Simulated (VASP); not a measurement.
OSZICAR of a VASP run on WS$_{2}$ (2H layered):

OSZICAR:
```
...
RMM:   9    -0.152316251898E+01   -0.36091E-04   -0.99778E-05  2695   0.174E-02    0.244E-02
RMM:  10    -0.152312771761E+01    0.34801E-04    0.24997E-05  2827   0.120E-02    0.423E-03
RMM:  11    -0.152312601937E+01    0.16982E-05    0.85818E-06  2943   0.407E-03    0.131E-03
RMM:  12    -0.152310857429E+01    0.17445E-04    0.92933E-06  2834   0.180E-03    0.351E-04
RMM:  13    -0.152311561422E+01   -0.70399E-05   -0.12511E-05  3000   0.908E-04    0.172E-04
RMM:  14    -0.152311481366E+01    0.80056E-06   -0.63952E-07  2840   0.609E-04    0.647E-05
RMM:  15    -0.152311605033E+01   -0.12367E-05   -0.75508E-06  2451   0.511E-04    0.359E-05
RMM:  16    -0.152311509951E+01    0.95082E-06    0.56260E-06  1933   0.479E-04    0.996E-06
 Linear response DOF=           4
 Linear response progress:
  Degree of freedom:   1/  4
       N       E                     dE             d eps       ncg     rms          rms(c)
RMM:   1    -0.403736703669E+00   -0.40374E+00    0.71315E+00  5384   0.588E+01
RMM:   2    -0.301180856327E+00    0.10256E+00   -0.22992E-01  7426   0.217E+00    0.239E-01
RMM:   3    -0.302036041801E+00   -0.85519E-03   -0.16283E-02  8687   0.490E-01    0.141E-01
RMM:   4    -0.301063241400E+00    0.97280E-03   -0.25849E-03  9991   0.196E-01    0.330E-02
RMM:   5    -0.300906464948E+00    0.15678E-03   -0.15042E-04 10497   0.427E-02    0.868E-03
RMM:   6    -0.300939049188E+00   -0.32584E-04   -0.37830E-05  9881   0.131E-02    0.261E-03
RMM:   7    -0.300956627607E+00   -0.17578E-04   -0.44284E-06 10769   0.450E-03    0.830E-04
RMM:   8    -0.300954589575E+00    0.20380E-05   -0.12787E-06 10557   0.179E-03    0.149E-04
RMM:   9    -0.300953948569E+00    0.64101E-06   -0.12181E-06 11672   0.773E-04    0.862E-05
RMM:  10    -0.300954594311E+00   -0.64574E-06   -0.18001E-06 11498   0.449E-04    0.294E-05
RMM:  11    -0.300954797837E+00   -0.20353E-06   -0.70706E-07 12331   0.328E-04    0.816E-06
RMM:  12    -0.300954835088E+00   -0.37251E-07   -0.71133E-07 12439   0.273E-04    0.902E-06
RMM:  13    -0.300954889001E+00   -0.53913E-07   -0.49701E-07 12515   0.246E-04    0.480E-06
RMM:  14    -0.300954936748E+00   -0.47747E-07   -0.36968E-07 12748   0.230E-04    0.515E-06
RMM:  15    -0.300954979542E+00   -0.42794E-07   -0.22967E-07 12842   0.218E-04    0.171E-06
RMM:  16    -0.300954976962E+00    0.25805E-08   -0.87823E-08 12646   0.210E-04    0.358E-06
 Linear response progress:
  Degree of freedom:   2/  4
       N       E                     dE             d eps       ncg     rms          rms(c)
RMM:   1    -0.551551066015E+00   -0.55155E+00    0.75707E+00  1657   0.593E+01
RMM:   2    -0.440000923195E+00    0.11155E+00   -0.23084E-01  2217   0.213E+00    0.302E-01
RMM:   3    -0.441847901317E+00   -0.18470E-02   -0.20355E-02  2473   0.460E-01    0.173E-01
RMM:   4    -0.440091894378E+00    0.17560E-02   -0.31317E-03  2764   0.182E-01    0.569E-02
RMM:   5    -0.439738327026E+00    0.35357E-03   -0.68516E-04  2829   0.507E-02    0.245E-02
RMM:   6    -0.439682768415E+00    0.55559E-04   -0.19484E-04  2951   0.263E-02    0.659E-03
RMM:   7    -0.439710126940E+00   -0.27359E-04   -0.93184E-06  2774   0.756E-03    0.468E-03
RMM:   8    -0.439712671373E+00   -0.25444E-05    0.12976E-05  3023   0.345E-03    0.279E-03
RMM:   9    -0.439711246687E+00    0.14247E-05    0.17819E-06  2948   0.161E-03    0.425E-04
RMM:  10    -0.439711359952E+00   -0.11326E-06   -0.95963E-06  3190   0.104E-03    0.248E-04
RMM:  11    -0.439712219922E+00   -0.85997E-06   -0.90875E-06  3046   0.548E-04    0.139E-04
RMM:  12    -0.439712554377E+00   -0.33446E-06   -0.42090E-06  3113   0.445E-04    0.289E-05
RMM:  13    -0.439712706268E+00   -0.15189E-06   -0.42612E-06  3170   0.350E-04    0.312E-05
RMM:  14    -0.439712719311E+00   -0.13044E-07   -0.60916E-07  3256   0.308E-04    0.245E-05
RMM:  15    -0.439712914450E+00   -0.19514E-06   -0.26819E-06  3389   0.279E-04    0.306E-05
RMM:  16    -0.439712705147E+00    0.20930E-06    0.14462E-06  3165   0.258E-04    0.348E-05
RMM:  17    -0.439712930748E+00   -0.22560E-06   -0.16821E-06  3355   0.248E-04    0.263E-05
RMM:  18    -0.439712742238E+00    0.18851E-06    0.25996E-06  3354   0.230E-04    0.284E-05
RMM:  19    -0.439712918987E+00   -0.17675E-06   -0.81761E-07  3375   0.221E-04    0.293E-05
RMM:  20    -0.439712682990E+00    0.23600E-06    0.36374E-06  3149   0.209E-04    0.333E-05
RMM:  21    -0.439712766886E+00   -0.83896E-07    0.70249E-07  2987   0.202E-04    0.378E-05
RMM:  22    -0.439712665916E+00    0.10097E-06    0.47465E-06  3447   0.199E-04    0.362E-05
RMM:  23    -0.439712727582E+00   -0.61666E-07    0.18350E-06  3359   0.192E-04    0.363E-05
 Linear response progress:
  Degree of freedom:   3/  4
       N       E                     dE             d eps       ncg     rms          rms(c)
RMM:   1    -0.956695862466E-01   -0.95670E-01   -0.18467E-02 11556   0.149E+00
RMM:   2    -0.918859921244E-01    0.37836E-02   -0.10163E-02  8858   0.381E-01    0.154E-01
RMM:   3    -0.921153464710E-01   -0.22935E-03   -0.99274E-04  9633   0.105E-01    0.870E-02
RMM:   4    -0.924518683887E-01   -0.33652E-03   -0.16030E-04  9552   0.513E-02    0.134E-02
RMM:   5    -0.924351572962E-01    0.16711E-04   -0.11027E-05 10262   0.134E-02    0.744E-03
RMM:   6    -0.923908654242E-01    0.44292E-04   -0.61600E-06  9775   0.581E-03    0.155E-03
RMM:   7    -0.924105389538E-01   -0.19674E-04   -0.79579E-06  9727   0.236E-03    0.771E-04
RMM:   8    -0.924133173403E-01   -0.27784E-05    0.25424E-06 10642   0.756E-04    0.392E-04
RMM:   9    -0.924138633697E-01   -0.54603E-06    0.30918E-07 11300   0.315E-04    0.112E-04
RMM:  10    -0.924139420661E-01   -0.78696E-07   -0.24162E-07 11726   0.195E-04    0.444E-05
RMM:  11    -0.924140183860E-01   -0.76320E-07   -0.57930E-07 11995   0.164E-04    0.771E-06
RMM:  12    -0.924140129517E-01    0.54343E-08   -0.45863E-07 12318   0.152E-04    0.476E-06
RMM:  13    -0.924140171299E-01   -0.41782E-08   -0.55864E-07 11917   0.149E-04    0.224E-06
RMM:  14    -0.924140132745E-01    0.38553E-08   -0.47279E-07 11665   0.148E-04    0.221E-06
RMM:  15    -0.924140162765E-01   -0.30019E-08   -0.57808E-07 11354   0.148E-04    0.140E-06
RMM:  16    -0.924140150762E-01    0.12002E-08   -0.49826E-07 11178   0.148E-04    0.167E-06
RMM:  17    -0.924140176429E-01   -0.25667E-08   -0.58548E-07 11238   0.148E-04    0.106E-06
RMM:  18    -0.924140161330E-01    0.15099E-08   -0.52363E-07 11283   0.148E-04    0.138E-06
RMM:  19    -0.924140175474E-01   -0.14144E-08   -0.57946E-07 11219   0.148E-04    0.884E-07
RMM:  20    -0.924140171740E-01    0.37342E-09   -0.57356E-07 11252   0.148E-04    0.132E-06
RMM:  21    -0.924140188240E-01   -0.16500E-08   -0.59828E-07 11297   0.148E-04    0.876E-07
RMM:  22    -0.924140167712E-01    0.20527E-08   -0.59258E-07 11289   0.148E-04    0.123E-06
RMM:  23    -0.924140191327E-01   -0.23615E-08   -0.60280E-07 11329   0.148E-04    0.940E-07
RMM:  24    -0.924140174109E-01    0.17219E-08   -0.61130E-07 11333   0.148E-04    0.120E-06
RMM:  25    -0.924140193672E-01   -0.19564E-08   -0.58414E-07 11355   0.148E-04    0.107E-06
 Linear response progress:
  Degree of freedom:   4/  4
       N       E                     dE             d eps       ncg     rms          rms(c)
RMM:   1    -0.157591633869E+00   -0.15759E+00   -0.15494E-02  3332   0.168E+00
RMM:   2    -0.149436934426E+00    0.81547E-02   -0.11848E-02  2527   0.448E-01    0.395E-01
RMM:   3    -0.149411421880E+00    0.25513E-04   -0.13157E-03  2636   0.149E-01    0.253E-01
RMM:   4    -0.149575951485E+00   -0.16453E-03   -0.16923E-04  2866   0.594E-02    0.434E-02
RMM:   5    -0.149613751625E+00   -0.37800E-04   -0.30084E-05  2879   0.180E-02    0.107E-02
RMM:   6    -0.149608649488E+00    0.51021E-05   -0.17947E-06  2843   0.627E-03    0.420E-03
RMM:   7    -0.149609093496E+00   -0.44401E-06    0.19276E-06  2870   0.270E-03    0.197E-03
RMM:   8    -0.149611784499E+00   -0.26910E-05    0.24383E-06  2956   0.103E-03    0.697E-04
RMM:   9    -0.149614730845E+00   -0.29463E-05    0.87373E-07  2778   0.639E-04    0.226E-04
RMM:  10    -0.149615363288E+00   -0.63244E-06    0.16482E-06  3125   0.326E-04    0.145E-04
RMM:  11    -0.149615443257E+00   -0.79970E-07    0.47557E-07  2954   0.198E-04    0.808E-05
RMM:  12    -0.149615446269E+00   -0.30111E-08    0.37068E-07  3068   0.156E-04    0.281E-05
RMM:  13    -0.149615513884E+00   -0.67615E-07    0.37287E-08  3143   0.129E-04    0.213E-05
RMM:  14    -0.149615528815E+00   -0.14932E-07    0.50616E-07  3139   0.119E-04    0.437E-06
RMM:  15    -0.149615522261E+00    0.65545E-08    0.23878E-07  3153   0.115E-04    0.482E-06
RMM:  16    -0.149615516174E+00    0.60872E-08    0.31268E-07  2944   0.114E-04    0.158E-06
RMM:  17    -0.149615519106E+00   -0.29320E-08    0.32352E-07  2628   0.113E-04    0.290E-06
RMM:  18    -0.149615515010E+00    0.40957E-08    0.23115E-07  2614   0.113E-04    0.167E-06
RMM:  19    -0.149615518514E+00   -0.35043E-08    0.39422E-07  2545   0.113E-04    0.247E-06
RMM:  20    -0.149615513933E+00    0.45809E-08    0.45346E-07  2552   0.113E-04    0.177E-06
RMM:  21    -0.149615518835E+00   -0.49016E-08    0.43880E-07  2555   0.113E-04    0.231E-06
RMM:  22    -0.149615513623E+00    0.52122E-08    0.41635E-07  2562   0.113E-04    0.202E-06
RMM:  23    -0.149615518010E+00   -0.43872E-08    0.32717E-07  2572   0.113E-04    0.237E-06
RMM:  24    -0.149615513812E+00    0.41981E-08    0.46382E-07  2560   0.113E-04    0.220E-06
 Linear response finished
```

Problem. Which electronic solver shows in the log?

Solution. The RMM lines shown come from the linear-response solver, so they don't tell which ALGO the ground state used. The INCAR had ALGO = Normal.

Problem. Is the last energy in the log the crystal's total energy, and did the energy change fall below EDIFF (1E-8 here) for every degree of freedom?

Solution. No to both. The last energy belongs to the linear response to an atomic displacement. The linear response finished, but for degree of freedom 2 the last change in energy is -0.61666E-07, still larger in size than EDIFF. The run had EDIFF = 1E-8, NELM = 100 (PBEsol GGA, plane waves, VASP's PBE PAW potentials (set 64)).  Without a dispersion term in the relaxation, distances and binding between the weakly bound layers, chains or molecules are unreliable, and so is what depends on them.

The compound is WS2 in the 2H layered structure. It was relaxed first.
